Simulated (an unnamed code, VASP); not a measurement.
**SnSe2: VASP beside the unnamed code**

Aim: how closely do two programs agree when they are given the same cell, functional and k mesh? Of the first pair: The structure shown is the start of the unnamed-code relaxation below; VASP solves that cell, so the two are compared at the walk's first step.

Calculated with the unnamed code; plane waves, with VASP 6.6.1 beside it; r2SCAN with D3(BJ).

### 1. The starting structure

Symmetry: P-3m1, No. 164, trigonal system. The conventional cell has a = 3.790 Å, b = 3.790 Å, c = 6.140 Å, α = 90.00°, β = 90.00°, γ = 120.00°. Se has 3 Sn at 2.70 Å nearest. Nearest to Sn lie 6 Se at 2.70 Å. Farther neighbours and most contacts between anions are not listed.

### 2. The unnamed code: relaxation, r2SCAN with D3(BJ)

The unnamed code runs on its default PAW (the set named soft_2) files.

The two programs are compared at the cell with which this relaxation starts, whose forces are those of its first step.

input.yaml

```yaml
crystal:
  lattice:
    - [3.79, 0.0, 0.0]
    - [-1.895, 3.2822362803, 0.0]
    - [0.0, 0.0, 6.14]
  atoms:
    - { symbol: Se, position: [0.3333333333, 0.6666666667, 0.0] }
    - { symbol: Sn, position: [0.0, 0.0, 0.2589576547] }
    - { symbol: Se, position: [0.6666666667, 0.3333333333, 0.5179153094] }
kpoints:
  mp_grid: { grid: [8, 8, 4] }
scf:
  occupations: { method: fixed }
  max_iter: 120
hamiltonian:
  xc: r2scan
  dispersion: d3bj
output: {}
relax:
  f_tol: 0.01
  max_steps: 40
  cell: { fix: [a, b, angles] }
```

Run with:

```console
$ dft run input.yaml --threads 4 --pin off --max-ram 10240MiB --backend cpu --events-out ev --progress --plain --runs-dir out
```

Numbers of over 12 decimals in the logs are rounded to 6 here.

What it wrote:

```text
Warning: the engine holds no damping parameters fitted to this dispersion correction and functional, so the run takes those fitted to r2scan beside the three-body term, which d3bj leaves out (hamiltonian.dispersion, under Limitations)
Engine: dft, aarch64-unknown-linux-gnu
Pseudopotentials: kind: paw
Pseudopotential: Se, paw, valence charge 16, recommended cutoff 500 eV (meta_gga), Se.paw
Pseudopotential: Sn, paw, valence charge 14, recommended cutoff 500 eV (meta_gga), Sn.paw
Functional definition: r2SCAN
  parameter k0 = 0.174
  parameter k1 = 0.065
  parameter a1 = 4.9479
  exchange = r2scan_x(k0 = k0, k1 = k1, a1 = a1)
  correlation = r2scan_c
Crystal: 3 atoms, lattice volume = 76.380 Å³
Basis set: ecut = 500 eV, 1943 PW (Γ), exchange–correlation on 120×120×180 points (64 copies of the dense FFT grid, shifted against one another)
Bands: 28, of which v1, the nominal top of the filled ones, is band 23 counted from 1 (22 counted from 0)
Symmetry: 12 space group operations
Space group: P-3m1 (ITA 164), of the structure as read, at distance tolerance 4.2e-5 Å
k-points: 35 of 256
Non-local potential: Se, projectors of the file, l = 0: 2, l = 1: 2, l = 2: 3, l = 3: 1
Non-local potential: Sn, projectors of the file, l = 0: 2, l = 1: 2, l = 2: 2, l = 3: 2
PAW form: soft (Blöchl's): semilocal exchange-correlation on the pseudo side does not see the compensation charge
PAW frozen core: Se, regenerated for the run's functional (the file was generated under x = pbe(κ = 0.804, μ = 0.219515), c = pbe(β = 0.066725))
PAW frozen core: Sn, regenerated for the run's functional (the file was generated under x = pbe(κ = 0.804, μ = 0.219515), c = pbe(β = 0.066725))
PAW one-centre angular grid: Se, 590 points (default); XC on 160 Gauss nodes
PAW one-centre angular grid: Sn, 590 points (default); XC on 249 of its mesh's 2787 points in the sphere
Initial density: superposition of atomic densities (neutral atoms: chi_scale 0, normalization atom), corrected by the library's trained network
Initial wavefunctions: pseudopotential atomic-orbital guess
Functional: x = r2scan, c = r2scan; τ floored in thin density (d = 2e-4 eV/Å³)
SCF iter   1: F=—  HF=-16996.630786 eV  |F-HF|=—  |Δ(HF+E_count)|=         —  Δρ=6.68e-3  dr2=5.32e-2  dr2_τ=7.24e-3  ethr=1.77e-3  ⟨swp⟩=5.0  Hψ=3575  notcnv=0  defer=104
preconditioner: auto → Resta (q_TF=auto, 2.507 Å⁻¹)  ε∞=2.6  [insulator: Δε(μ)=1.030 eV  Ē_g=16.923 eV  n_scr=22 (ndim 8)  ℏωp=21.7 eV  f_vac=0.054  ε∞_Penn≈2.6]
SCF iter   2: F=—  HF=-16996.646151 eV  |F-HF|=—  |Δ(HF+E_count)|=   1.54e-2  Δρ=3.11e-3  dr2=5.31e-3  dr2_τ=2.17e-4  ethr=1.16e-4  ⟨swp⟩=2.7  Hψ=1925  notcnv=0  defer=104
SCF iter   3: F=—  HF=-16996.646522 eV  |F-HF|=—  |Δ(HF+E_count)|=   3.70e-4  Δρ=1.20e-3  dr2=7.76e-4  dr2_τ=1.46e-5  ethr=1.15e-5  ⟨swp⟩=2.9  Hψ=1747  notcnv=0  defer=70
automatic band count: iteration 3 solves 27 bands in place of 28: the levels show a gap, and the empty bands left out lie too high to hold charge; the band table lists the bands solved (type scf.n_extra_bands for more)
SCF iter   4: F=—  HF=-16996.646609 eV  |F-HF|=—  |Δ(HF+E_count)|=   8.73e-5  Δρ=2.33e-4  dr2=2.39e-5  dr2_τ=1.05e-6  ethr=1.69e-6  ⟨swp⟩=2.1  Hψ=1333  notcnv=0  defer=70
SCF iter   5: F=—  HF=-16996.646618 eV  |F-HF|=—  |Δ(HF+E_count)|=   8.79e-6  Δρ=7.12e-5  dr2=2.51e-6  dr2_τ=6.63e-8  ethr=5.21e-8  ⟨swp⟩=2.0  Hψ=1674  notcnv=0
SCF iter   6: F=-16996.646619 eV  HF=-16996.646619 eV  |F-HF|=1.82e-8  |Δ(HF+E_count)|=   1.76e-6  Δρ=7.77e-6  dr2=4.86e-8  dr2_τ=7.45e-10  ethr=2.17e-10  ⟨swp⟩=3.5  Hψ=3957  notcnv=0
SCF 1 converged in 6 iterations: F = -16996.646619 eV  dr2 = 4.86e-8
  greatest PAW one-centre occupation: 1.000 electrons in one spin orbital (limit 2), on the Se atom at site 2 (counted from 0), in its partial waves of l = 2
relax step   1: F+E_penalty+E_count = -16996.64661944 eV  Δ(F+E_penalty+E_count) = +0.000e0 eV  max|allowed force component| = 1.012e-1 eV/Å  Δτ_max = 0.0000 Å  P = +0.939 GPa  Ω = 76.380 Å³  fix = [a, b, alpha, beta, gamma]  reactions: a +1.340, b +1.340 GPa  (6 SCF iters, dr2 threshold 1.00e-7 eV, accepted)
[...]
relax step   3: F+E_penalty+E_count = -16996.65008095 eV  Δ(F+E_penalty+E_count) = -3.462e-3 eV  max|allowed force component| = 4.678e-3 eV/Å  Δτ_max = 0.0224 Å  P = +1.039 GPa  Ω = 77.139 Å³  energy of the carried Pulay correction = -2.987e-5 eV  fix = [a, b, alpha, beta, gamma]  reactions: a +1.389, b +1.389 GPa  (9 SCF iters, accepted)
[...]
relax step   4: F+E_penalty+E_count = -16996.65099205 eV  Δ(F+E_penalty+E_count) = -9.111e-4 eV  max|allowed force component| = 1.437e-2 eV/Å  Δτ_max = 0.0139 Å  P = +0.926 GPa  Ω = 77.822 Å³  energy of the carried Pulay correction = -5.653e-5 eV  fix = [a, b, alpha, beta, gamma]  reactions: a +1.306, b +1.306 GPa  (5 SCF iters, dr2 threshold 2.89e-7 eV, accepted)
[...]
relax step   5: F+E_penalty+E_count = -16996.65106149 eV  Δ(F+E_penalty+E_count) = -6.944e-5 eV  max|allowed force component| = 2.977e-3 eV/Å  Δτ_max = 0.0025 Å  P = +0.841 GPa  Ω = 78.019 Å³  energy of the carried Pulay correction = -6.416e-5 eV  fix = [a, b, alpha, beta, gamma]  reactions: a +1.248, b +1.248 GPa  (4 SCF iters, dr2 threshold 7.04e-8 eV, accepted)
[...]
relax step   6: F+E_penalty+E_count = -16996.65113907 eV  Δ(F+E_penalty+E_count) = -7.758e-5 eV  max|allowed force component| = 2.855e-3 eV/Å  Δτ_max = 0.0000 Å  P = +0.842 GPa  Ω = 78.019 Å³  fix = [a, b, alpha, beta, gamma]  reactions: a +1.248, b +1.248 GPa  stress off target by 3.06e-2 GPa on what of the cell is left free  SCF on the basis re-selected at this cell (its energy is not comparable with the rows above)  (6 SCF iters)
basis re-selected at this cell: Δ(F+E_penalty+E_count) = -7.758e-5 eV, ΔP = +0.001 GPa vs the last step (what re-selecting the basis moved, of the pressure what is left beyond the Pulay correction that the steps carried, after the strain that the cell walked since its last selection, with what the two solves' SCF thresholds leave and, on support functions, any second-order correction that the steps lacked; it is no measure of the basis error at this ecutwfc). The dense FFT grid was sized anew with the basis: this SCF ran on 30×30×48 points, the steps before it on 30×30×45, so part of this shift can come from that change (see relax.cell in the input reference). [rest of the remark cut]
SCF converged after 6 iterations
Free energy (F): -16996.651139 eV
Harris-Foulkes:  -16996.651139 eV  (|F-HF|=2.18e-11)
Internal energy: -16996.651139 eV  (E = F + TS)
E sigma→0 (E₀):  -16996.651139 eV
Fermi energy:    7.666152 eV
--- Per-component energies (eV) ---
  E_band       = -901.335702
  E_kinetic    = 425.357694
  E_local      = -6099.811235  (includes V_loc(G=0)·N_el)
  E_nonlocal   = -1222.010193
  E_hartree    = 3125.706604
  E_xc         = -569.962535
  E_vxc        = -314.242256  (∫ρ·V_xc dr)
  E_paw        = -8014.935529  (= ΣΔE_a)
  E_vpaw       = 41.264510  (= ΣTr[D̂ρ^β])
  E_aug_tail   = -0.000417  (compensation charges beyond the density's cutoff)
  E_vtau       = 16.692993  (kinetic-family band-sum trace: ∫τ·v_τ [+ j·A + Jᵃ·Aᵃ] dr)
  E_ewald      = -4637.698295
  E_disp       = -0.503012  (pairwise vdW)
  E_core_change = -2.794221  (= ΣΔE_core)
  E_smearing   = -0.000000  (= −TS)
  E_closure    = 0.000000  (closes the sum)
  Σ components = -16996.651139   (vs F -16996.651139, Δ=0.00e0)
--- Forces (eV/Å), atoms counted from 1 ---
  atom   1  Se     0.00000000    -0.00000000    -0.00285452
  atom   2  Sn     0.00000000     0.00000000     0.00000000
  atom   3  Se     0.00000000     0.00000000     0.00285452
  max |Σ_I F_I| component: 1.85e-17 eV/Å
--- Stress (GPa, compression-positive) ---
        1.247847       0.000000       0.000000
        0.000000       1.247847       0.000000
        0.000000       0.000000       0.030626
  P = ⅓ Tr σ = 0.8421 GPa (8.421 kbar)
--- Relaxed structure (5 steps of the walk, 4 accepted, 1 SCFs on fresh bases) ---
  F+E_penalty+E_count = -16996.65113907 eV   max|allowed force component| = 2.855e-3 eV/Å   (the final SCF, on the basis selected at the relaxed cell)
  cell:  # Å, volume = 78.0191 Å³
    - [3.790000, 0, 0]
    - [-1.895000, 3.282236, 0]
    - [0, 0, 6.271793]
  atoms:
    - { symbol: Se, position: [0.333333, 0.666667, 0.00632092] }
    - { symbol: Sn, position: [0, 0, 0.2589576547] }
    - { symbol: Se, position: [0.666667, 0.333333, 0.511594] }
```

Elapsed: 25 s, on 4 threads of Arm Neoverse N1, shared host; peak memory 0.64 GiB.

### 3. VASP: single point, r2SCAN with D3(BJ), start cell, pair 1

The same cell, functional and mesh now go to VASP, with its own data sets.

Lines of VASP's logs that name or quote its potential files are left out.

INCAR

```
SYSTEM = SnSe2
PREC = Accurate
ENCUT = 440
EDIFF = 1E-06
NELM = 120
ISMEAR = 0
SIGMA = 0.01
LREAL = .FALSE.
ALGO = Normal
METAGGA = R2SCAN
IVDW = 12
VDW_S6 = 1
VDW_S8 = 0.78981345
VDW_A1 = 0.49484001
VDW_A2 = 5.73083694
LASPH = .TRUE.
NBANDS = 19
LORBIT = 11
LWAVE = .FALSE.
LCHARG = .FALSE.
ISIF = 2
GGA_COMPAT = .FALSE.
EFERMI = MIDGAP
LMIXTAU = .TRUE.
KPAR = 2
```

POSCAR

```
SnSe2
1.0
    3.7900000000      0.0000000000      0.0000000000
   -1.8950000000      3.2822360000      0.0000000000
    0.0000000000      0.0000000000      6.1400000000
Se Sn
2 1
Direct
    0.3333334349      0.6666668698      0.0000000000
    0.6666667174      0.3333334349      0.5179153094
    0.0000000000      0.0000000000      0.2589576547
```

KPOINTS

```
Automatic mesh
0
Gamma
8 8 4
0 0 0
```

Potentials, in the order of the species: Se and Sn_d (PBE family, release 64).

Run with:

```console
$ mpirun -np 2 vasp_std
```

What it wrote:

```text
[banner, memory and clock lines left out]
running    2 mpi-ranks, on    1 nodes
 distrk:  each k-point on    1 cores,    2 groups
 distr:  one band on    1 cores,    1 groups

 POSCAR found type information on POSCAR SeSn
 POSCAR found :  2 types and       3 ions
|                                                                             |
|               ----> ADVICE to this user running VASP <----                  |
|                                                                             |
|     You enforced a specific xc type in the INCAR file but a different       |
|     [... a line on the potential file left out ...]
|     I HOPE YOU KNOW WHAT YOU ARE DOING!                                     |
|                                                                             |

 LDA part: xc-table for (None), standard interpolation
 POSCAR, INCAR and KPOINTS ok, starting setup
 FFT: planning ... GRIDC
 FFT: planning ... GRID_SOFT
 FFT: planning ... GRID
 WAVECAR not read
 entering main loop
       N       E                     dE             d eps       ncg     rms          rms(c)
DAV:   1     0.149797646595E+03    0.14980E+03   -0.11871E+04  1342   0.147E+03
DAV:   2    -0.371911208765E+02   -0.18699E+03   -0.18159E+03  1405   0.359E+02
DAV:   3    -0.583879399825E+02   -0.21197E+02   -0.20806E+02  1700   0.115E+02
DAV:   4    -0.590175007935E+02   -0.62956E+00   -0.62850E+00  1536   0.211E+01
DAV:   5    -0.590309459483E+02   -0.13445E-01   -0.13444E-01  1823   0.332E+00    0.592E+00
DAV:   6    -0.563774593383E+02    0.26535E+01   -0.15652E+00  1716   0.187E+01    0.399E+00
DAV:   7    -0.537017178848E+02    0.26757E+01   -0.74176E-01  1402   0.567E+00    0.139E+00
DAV:   8    -0.545253731571E+02   -0.82366E+00   -0.60720E-01  1366   0.571E+00    0.611E-01
DAV:   9    -0.544950282571E+02    0.30345E-01   -0.14872E-01  1387   0.284E+00    0.377E-01
DAV:  10    -0.545580748270E+02   -0.63047E-01   -0.21793E-02  1357   0.114E+00    0.261E-01
DAV:  11    -0.545917018993E+02   -0.33627E-01   -0.51827E-02  1366   0.181E+00    0.159E-01
DAV:  12    -0.545925915556E+02   -0.88966E-03   -0.46191E-03  1474   0.528E-01    0.116E-01
DAV:  13    -0.545936076698E+02   -0.10161E-02   -0.33705E-04  1423   0.173E-01    0.818E-02
DAV:  14    -0.545949944887E+02   -0.13868E-02   -0.13876E-03  1330   0.331E-01    0.251E-02
DAV:  15    -0.545951328397E+02   -0.13835E-03   -0.29681E-04  1393   0.154E-01    0.225E-02
DAV:  16    -0.545951003610E+02    0.32479E-04   -0.12516E-04  1417   0.957E-02    0.232E-02
DAV:  17    -0.545951196549E+02   -0.19294E-04   -0.72146E-06  1501   0.199E-02    0.184E-02
DAV:  18    -0.545951190857E+02    0.56922E-06   -0.53756E-07   844   0.834E-03
   1 F= -.55109453E+02 E0= -.55109453E+02  d E =0.000000E+00
```

[end of part 1 of 2]

[Lines on the potential files, build, host, timing and source positions are cut from VASP's logs without a mark.]

[Logs are printed without paths, hosts, clocks, repeated set-up lines and the standing remarks that a program may print on its own settings, such as how far it seeks lower states.]

[Hosts, paths, dates, database ids (printed as entryN), source tags and the programs' standing remarks are cut or masked in the printed files.]

[VASP runs that did not converge can be left out without a line of their own.]
